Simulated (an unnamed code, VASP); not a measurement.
# Ge5H4 (Ge wire along [100], 25 atoms a period, H-terminated) in two plane-wave programs

Aim: how closely do two programs agree when they are given the same cell, functional and k mesh? The cell is taken from a series of runs on this material, whose earlier steps may have relaxed, scaled, displaced or heated it; both programs get it as it stands.

Program: the unnamed code. Level of theory: plane waves, with VASP 6.6.1 beside it; PBE. Results are calculated unless marked as measured.

**1. The starting structure**

The cell holds 45 atoms: 25 Ge and 20 H. Its edges and angles: a = 20.121 Å, b = 20.121 Å, c = 5.743 Å, α = 90.0°, β = 90.0°, γ = 90.0°. Vacuum lies along a and b. The structure's axis is c.

**2. VASP: single point, PBE**

With cell and atoms fixed, the geometry can't cause a difference; cores, projectors, grids and the points listed under the comparison can.

Lines of VASP's logs that name or quote its potential files are left out.

INCAR

```
SYSTEM = Ge5H4
PREC = Accurate
ENCUT = 410
EDIFF = 1E-06
NELM = 120
ISMEAR = -1
SIGMA = 0.05
LREAL = Auto
ALGO = Normal
GGA = PE
NBANDS = 216
LORBIT = 11
LWAVE = .FALSE.
LCHARG = .FALSE.
ISIF = 2
LASPH = .TRUE.
GGA_COMPAT = .FALSE.
EFERMI = MIDGAP
KPAR = 8
```

POSCAR

```
Ge5H4
1.0
   20.1210000000      0.0000000000      0.0000000000
    0.0000000000     20.1210000000      0.0000000000
    0.0000000000      0.0000000000      5.7426614209
Ge H
25 20
Direct
    0.3575287280      0.5000082710      0.0000000000
    0.5000082710      0.3575287280      0.0000000000
    0.5000082710      0.6424878140      0.0000000000
    0.6424878140      0.5000082710      0.0000000000
    0.2873521640      0.4299947450      0.2534773170
    0.4299947450      0.2873521640      0.2534773170
    0.4287069140      0.5713096280      0.2493672500
    0.5713096280      0.4287069140      0.2493672500
    0.5700217970      0.7126643780      0.2534773170
    0.7126643780      0.5700217970      0.2534773170
    0.2166390110      0.5000082710      0.5000000000
    0.3587278860      0.3587278860      0.4954735290
    0.3587278860      0.6412886560      0.5045264710
    0.5000082710      0.2166390110      0.5000000000
    0.5000082710      0.5000082710      0.5000000000
    0.5000082710      0.7833775310      0.5000000000
    0.6412886560      0.3587278860      0.5045264710
    0.6412886560      0.6412886560      0.4954735290
    0.7833775310      0.5000082710      0.5000000000
    0.2873521640      0.5700217970      0.7465226830
    0.4287069140      0.4287069140      0.7506327500
    0.4299947450      0.7126643780      0.7465226830
    0.5700217970      0.2873521640      0.7465226830
    0.5713096280      0.5713096280      0.7506327500
    0.7126643780      0.4299947450      0.7465226830
    0.2432010850      0.3849071990      0.0967108190
    0.3849071990      0.2432010850      0.0967108190
    0.6151093430      0.7568154570      0.0967108190
    0.7568154570      0.6151093430      0.0967108190
    0.1712110710      0.5441791950      0.3470084380
    0.3140758860      0.6859406560      0.3477891790
    0.4558373470      0.8288054710      0.3470084380
    0.5441791950      0.1712110710      0.3470084380
    0.6859406560      0.3140758860      0.3477891790
    0.8288054710      0.4558373470      0.3470084380
    0.1712110710      0.4558373470      0.6529915620
    0.3140758860      0.3140758860      0.6522108210
    0.4558373470      0.1712110710      0.6529915620
    0.5441791950      0.8288054710      0.6529915620
    0.6859406560      0.6859406560      0.6522108210
    0.8288054710      0.5441791950      0.6529915620
    0.2432010850      0.6151093430      0.9032891810
    0.3849071990      0.7568154570      0.9032891810
    0.6151093430      0.2432010850      0.9032891810
    0.7568154570      0.3849071990      0.9032891810
```

KPOINTS

```
Automatic mesh
0
Gamma
1 1 14
0 0 0
```

Potentials, in the order of the species: Ge_d and H (PBE family, release 64).

On the command line:

```
mpirun -np 8 vasp_std
```

Numbers of over 12 decimals in the logs are rounded to 6 here.

The log of the run:

```text
[banner, memory and clock lines left out]
running    8 mpi-ranks, on    1 nodes
[...]
|                                                                             |
|           W    W    AA    RRRRR   N    N  II  N    N   GGGG   !!!           |
|           W    W   A  A   R    R  NN   N  II  NN   N  G    G  !!!           |
|           W    W  A    A  R    R  N N  N  II  N N  N  G       !!!           |
|           W WW W  AAAAAA  RRRRR   N  N N  II  N  N N  G  GGG   !            |
|           WW  WW  A    A  R   R   N   NN  II  N   NN  G    G                |
|           W    W  A    A  R    R  N    N  II  N    N   GGGG   !!!           |
|                                                                             |
|     For optimal performance we recommend to set                             |
|       NCORE = 2 up to number-of-cores-per-socket                            |
|     NCORE specifies how many cores store one orbital (NPAR=cpu/NCORE).      |
|     This setting can greatly improve the performance of VASP for DFT.       |
|     The default, NCORE=1 might be grossly inefficient on modern             |
|     multi-core architectures or massively parallel machines. Do your        |
|     Unfortunately you need to use the default for GW and RPA                |
|     calculations (for HF NCORE is supported but not extensively tested      |
|     yet).                                                                   |
|                                                                             |

 LDA part: xc-table for (Slater+PW92), standard interpolation
 POSCAR, INCAR and KPOINTS ok, starting setup
[...]
entering main loop
       N       E                     dE             d eps       ncg     rms          rms(c)
DAV:   1     0.390549656885E+04    0.39055E+04   -0.16006E+05  3720   0.223E+03
DAV:   2     0.521785839584E+03   -0.33837E+04   -0.33000E+04  4560   0.532E+02
DAV:   3    -0.125225381416E+03   -0.64701E+03   -0.63215E+03  4840   0.217E+02
DAV:   4    -0.179559167935E+03   -0.54334E+02   -0.53950E+02  3864   0.691E+01
[...]
DAV:  25    -0.176136588783E+03   -0.80598E-05   -0.32640E-07  2264   0.468E-03    0.306E-04
DAV:  26    -0.176136590280E+03   -0.14964E-05   -0.21382E-07  2368   0.282E-03    0.245E-04
DAV:  27    -0.176136590816E+03   -0.53660E-06   -0.64708E-08  2248   0.297E-03
   1 F= -.17613659E+03 E0= -.17613659E+03  d E =-.320904E-10
```

OUTCAR, selected parts (step 2):

```text
  Total       -2.7514830     -2.7514830     -2.9480075      0.0000000     -0.0000000      0.0000000
  in kB       -1.8961168     -1.8961168     -2.0315468      0.0000000     -0.0000000      0.0000000
  external PRESSURE =      -1.9412601 kB  Pullay stress =       0.0000000 kB

 POSITION                                       TOTAL-FORCE (eV/Angst)
 -----------------------------------------------------------------------------------
      7.19384     10.06067      0.00000         0.012473      0.000000      0.000000
     10.06067      7.19384      0.00000        -0.000000      0.012473      0.000000
     10.06067     12.92750      0.00000        -0.000000     -0.012473      0.000000
     12.92750     10.06067      0.00000        -0.012473      0.000000      0.000000
      5.78181      8.65192      1.45563        -0.014005     -0.018769     -0.022822
      8.65192      5.78181      1.45563        -0.018769     -0.014005     -0.022822
      8.62601     11.49532      1.43203         0.014877     -0.014877      0.007512
     11.49532      8.62601      1.43203        -0.014877      0.014877      0.007512
     11.46941     14.33952      1.45563         0.018769      0.014005     -0.022822
     14.33952     11.46941      1.45563         0.014005      0.018769     -0.022822
      4.35899     10.06067      2.87133        -0.040835      0.000000      0.000000
      7.21796      7.21796      2.84534        -0.000311     -0.000311      0.030182
      7.21796     12.90337      2.89732        -0.000311      0.000311     -0.030182
     10.06067      4.35899      2.87133        -0.000000     -0.040835      0.000000
[...]
-----------------------------------------------------------------------------------
    total drift:                               -0.000064     -0.000064      0.000000

  FREE ENERGIE OF THE ION-ELECTRON SYSTEM (eV)
  ---------------------------------------------------
  free  energy   TOTEN  =      -176.1365908165 eV

  energy  without entropy=     -176.1365908164  energy(sigma->0) =     -176.13659082

[... 3 further parts left out ...]
[key lines of the parts left out:]
E-fermi :  -1.7363
```

The gap is read on the k-mesh alone, so it is an upper bound where the band edges lie off the mesh.

**3. The unnamed code: single point, PBE**

The unnamed code runs on its PAW soft_1 files.

The same cell, functional, mesh and smearing now go to the unnamed code, which takes its cutoff from its data sets.

input.yaml

```yaml
crystal:
  lattice:
    - [20.121, 0.0, 0.0]
    - [0.0, 20.121, 0.0]
    - [0.0, 0.0, 5.7426614209]
  atoms:
    - { symbol: Ge, position: [0.357528728, 0.500008271, 0.0] }
    - { symbol: Ge, position: [0.500008271, 0.357528728, 0.0] }
    - { symbol: Ge, position: [0.500008271, 0.642487814, 0.0] }
    - { symbol: Ge, position: [0.642487814, 0.500008271, 0.0] }
    - { symbol: H, position: [0.243201085, 0.384907199, 0.096710819] }
    - { symbol: H, position: [0.384907199, 0.243201085, 0.096710819] }
    - { symbol: H, position: [0.615109343, 0.756815457, 0.096710819] }
    - { symbol: H, position: [0.756815457, 0.615109343, 0.096710819] }
    - { symbol: Ge, position: [0.287352164, 0.429994745, 0.253477317] }
    - { symbol: Ge, position: [0.429994745, 0.287352164, 0.253477317] }
    - { symbol: Ge, position: [0.428706914, 0.571309628, 0.24936725] }
    - { symbol: Ge, position: [0.571309628, 0.428706914, 0.24936725] }
    - { symbol: Ge, position: [0.570021797, 0.712664378, 0.253477317] }
    - { symbol: Ge, position: [0.712664378, 0.570021797, 0.253477317] }
    - { symbol: H, position: [0.171211071, 0.544179195, 0.347008438] }
    - { symbol: H, position: [0.314075886, 0.685940656, 0.347789179] }
    - { symbol: H, position: [0.455837347, 0.828805471, 0.347008438] }
    - { symbol: H, position: [0.544179195, 0.171211071, 0.347008438] }
    - { symbol: H, position: [0.685940656, 0.314075886, 0.347789179] }
    - { symbol: H, position: [0.828805471, 0.455837347, 0.347008438] }
    - { symbol: Ge, position: [0.216639011, 0.500008271, 0.5] }
    - { symbol: Ge, position: [0.358727886, 0.358727886, 0.495473529] }
    - { symbol: Ge, position: [0.358727886, 0.641288656, 0.504526471] }
    - { symbol: Ge, position: [0.500008271, 0.216639011, 0.5] }
    - { symbol: Ge, position: [0.500008271, 0.500008271, 0.5] }
    - { symbol: Ge, position: [0.500008271, 0.783377531, 0.5] }
    - { symbol: Ge, position: [0.641288656, 0.358727886, 0.504526471] }
    - { symbol: Ge, position: [0.641288656, 0.641288656, 0.495473529] }
    - { symbol: Ge, position: [0.783377531, 0.500008271, 0.5] }
    - { symbol: H, position: [0.171211071, 0.455837347, 0.652991562] }
    - { symbol: H, position: [0.314075886, 0.314075886, 0.652210821] }
    - { symbol: H, position: [0.455837347, 0.171211071, 0.652991562] }
    - { symbol: H, position: [0.544179195, 0.828805471, 0.652991562] }
    - { symbol: H, position: [0.685940656, 0.685940656, 0.652210821] }
    - { symbol: H, position: [0.828805471, 0.544179195, 0.652991562] }
    - { symbol: Ge, position: [0.287352164, 0.570021797, 0.746522683] }
    - { symbol: Ge, position: [0.428706914, 0.428706914, 0.75063275] }
    - { symbol: Ge, position: [0.429994745, 0.712664378, 0.746522683] }
    - { symbol: Ge, position: [0.570021797, 0.287352164, 0.746522683] }
    - { symbol: Ge, position: [0.571309628, 0.571309628, 0.75063275] }
    - { symbol: Ge, position: [0.712664378, 0.429994745, 0.746522683] }
    - { symbol: H, position: [0.243201085, 0.615109343, 0.903289181] }
    - { symbol: H, position: [0.384907199, 0.756815457, 0.903289181] }
    - { symbol: H, position: [0.615109343, 0.243201085, 0.903289181] }
    - { symbol: H, position: [0.756815457, 0.384907199, 0.903289181] }
kpoints:
  mp_grid: { grid: [1, 1, 14] }
  band_path: { path: ["Γ", Z], npoints: 90 }
scf:
  occupations: { method: fermi_dirac, width: 0.05 }
hamiltonian:
  xc: pbe
  pseudopotentials: { kind: paw, paw: { folder: soft_1 } }
output:
  dos: { e_range: [-5, 4] }
  write_potential: true
  write_density: true
  volumetric_format: npy
```

On the command line:

```
dft run input.yaml --threads 4 --pin off --max-ram 16384MiB --backend cpu --events-out ev --progress --plain --runs-dir out
```

The log of the run:

```text
Engine: dft, aarch64-unknown-linux-gnu
Pseudopotentials: kind: paw
Pseudopotential: Ge, paw, valence charge 14, recommended cutoff 420 eV (normal), soft_1/Ge.paw
Pseudopotential: H, paw, valence charge 1, recommended cutoff 420 eV (normal), soft_1/H.paw
Functional definition: PBE
  parameter kappa = 0.804
  parameter beta = 0.066725
  exchange = pbe_x(kappa = kappa, mu = beta*pi^2/3)
  correlation = pbe_c(beta = beta)
Crystal: 45 atoms, lattice volume = 2324.943 Å³
Basis set: ecut = 420 eV, 45499 PW (Γ)
Bands: 230, of which v1, the nominal top of the filled ones, is band 185 counted from 1 (184 counted from 0)
Symmetry: 8 space group operations
Space group: P-42m (ITA 111), of the structure as read, at distance tolerance 1.3e-4 Å
k-points: 8 of 14
Non-local potential: Ge, projectors of the file, l = 0: 2, l = 1: 2, l = 2: 3, l = 3: 1
Non-local potential: H, projectors of the file, l = 0: 2, l = 1: 1
PAW form: soft (Blöchl's): semilocal exchange-correlation on the pseudo side does not see the compensation charge
PAW one-centre angular grid: Ge, 590 points (default); XC on 64 Gauss nodes
PAW one-centre angular grid: H, 110 points (default); XC on 64 Gauss nodes
Initial density: superposition of atomic densities (neutral atoms: chi_scale 0, normalization atom)
Initial wavefunctions: pseudopotential atomic-orbital guess
Functional: x = pbe(κ = 0.804, μ = 0.219515), c = pbe(β = 0.066725)
SCF iter   1: F=—  HF=-107692.768712 eV  |F-HF|=—  |Δ(HF+E_count)|=         —  Δρ=3.13e-2  dr2=1.90e1  ethr=3.10e-3  ⟨swp⟩=7.0  Hψ=7485  notcnv=0  defer=16
preconditioner: auto → Resta (q_TF=auto, 2.008 Å⁻¹)  ε∞=1.5  [insulator: Δε(μ)=2.546 eV  Ē_g=21.892 eV  σ=0.050 eV  W_gap=1.00  n_scr=330 (ndim 8)  ℏωp=14.8 eV  f_vac=0.614  D(μ)=0.00/eV (n_scr^D=0)  ε∞_Penn≈1.5  vacuum switching on, ρ_ref=3.5e-2 e/Å³]
SCF iter   2: F=—  HF=-107688.575983 eV  |F-HF|=—  |Δ(HF+E_count)|=    4.19e0  Δρ=1.35e-2  dr2=4.13e0  ethr=3.10e-3  ⟨swp⟩=3.0  Hψ=2561  notcnv=0  defer=291
SCF iter   3: F=—  HF=-107688.671845 eV  |F-HF|=—  |Δ(HF+E_count)|=   9.59e-2  Δρ=5.08e-3  dr2=6.26e0  ethr=1.12e-3  ⟨swp⟩=4.0  Hψ=3559  notcnv=0  defer=287
SCF iter   4: F=—  HF=-107687.656481 eV  |F-HF|=—  |Δ(HF+E_count)|=    1.02e0  Δρ=1.62e-3  dr2=7.31e-2  ethr=1.12e-3  ⟨swp⟩=3.6  Hψ=2977  notcnv=0  defer=282
SCF iter   5: F=—  HF=-107687.657136 eV  |F-HF|=—  |Δ(HF+E_count)|=   6.55e-4  Δρ=7.29e-4  dr2=5.69e-3  ethr=1.98e-5  ⟨swp⟩=2.1  Hψ=2158  notcnv=0  defer=282
SCF iter   6: F=—  HF=-107687.659895 eV  |F-HF|=—  |Δ(HF+E_count)|=   2.76e-3  Δρ=1.19e-4  dr2=4.14e-4  ethr=1.54e-6  ⟨swp⟩=2.0  Hψ=3036  notcnv=0  defer=282
SCF iter   7: F=—  HF=-107687.659953 eV  |F-HF|=—  |Δ(HF+E_count)|=   5.78e-5  Δρ=3.67e-5  dr2=3.68e-5  ethr=1.12e-7  ⟨swp⟩=2.0  Hψ=3034  notcnv=0  defer=282
SCF iter   8: F=—  HF=-107687.660019 eV  |F-HF|=—  |Δ(HF+E_count)|=   6.62e-5  Δρ=1.49e-5  dr2=3.67e-6  ethr=9.95e-9  ⟨swp⟩=2.0  Hψ=3212  notcnv=0  defer=282
SCF iter   9: F=—  HF=-107687.660024 eV  |F-HF|=—  |Δ(HF+E_count)|=   4.59e-6  Δρ=4.20e-6  dr2=4.06e-7  ethr=9.91e-10  ⟨swp⟩=2.0  Hψ=3036  notcnv=0  defer=282
SCF iter  10: F=-107687.660024 eV  HF=-107687.660024 eV  |F-HF|=1.36e-8  |Δ(HF+E_count)|=   2.55e-7  Δρ=1.02e-6  dr2=2.14e-8  ethr=2.70e-11  ⟨swp⟩=14.6  Hψ=9298  notcnv=0
SCF 1 converged in 10 iterations: F = -107687.660024 eV  dr2 = 2.14e-8
  greatest PAW one-centre occupation: 0.998 electrons in one spin orbital (limit 2), on the Ge atom at site 23 (counted from 0), in its partial waves of l = 2
NSCF: frozen V_eff on 91 k-points
[...]
k-point 1: bands = [... 181 lower, -2.3416, -2.1614, -2.1614, -2.1149, 0.6330, 0.6445, 0.6600, 0.6600, ... 41 higher]
  k-point 2: bands = [... 181 lower, -2.4498, -2.1902, -2.1902, -2.1311, 0.6311, 0.6989, 0.6989, 0.7815, ... 41 higher]
  k-point 7: bands = [... 181 lower, -2.7094, -2.6249, -2.6249, -2.5930, 0.4051, 0.4646, 0.4646, 0.4871, ... 41 higher]
```

Run time: 33 min. Hardware: 4 threads of Arm Neoverse V1, shared host; peak memory 12 GiB.

**4. Side by side**

Known differences besides the potentials themselves: the cutoff is 420 eV in the unnamed code and 410 eV in VASP (PREC = Accurate, projectors in real space). Total energies have different zeros and are not compared.

Both answers:

| quantity | unnamed code | VASP | difference |
| --- | --- | --- | --- |
| gap on the k mesh (eV) | 2.518 | 2.522 | -0.005 |

A gap on the mesh is an upper bound, since the band edges may lie between its points.

**5. Summary of results**

- difference in gap on the k mesh (single point, PBE): -0.0046 eV

In words: The difference in gap on the k mesh is -0.0046 eV (single point, PBE), within the 0.08 eV picked in this series as the mark of a large difference. How closely two codes agree says nothing of how well the functional describes the real material.

[Lines on the potential files, build, host, timing and source positions are cut from VASP's logs without a mark.]

[Logs are printed without paths, hosts, clocks, repeated set-up lines and the standing remarks that a program may print on its own settings, such as how far it seeks lower states.]

[Hosts, paths, dates, database ids (printed as entryN), source tags and the programs' standing remarks are cut or masked in the printed files.]

[VASP runs that did not converge can be left out without a line of their own.]
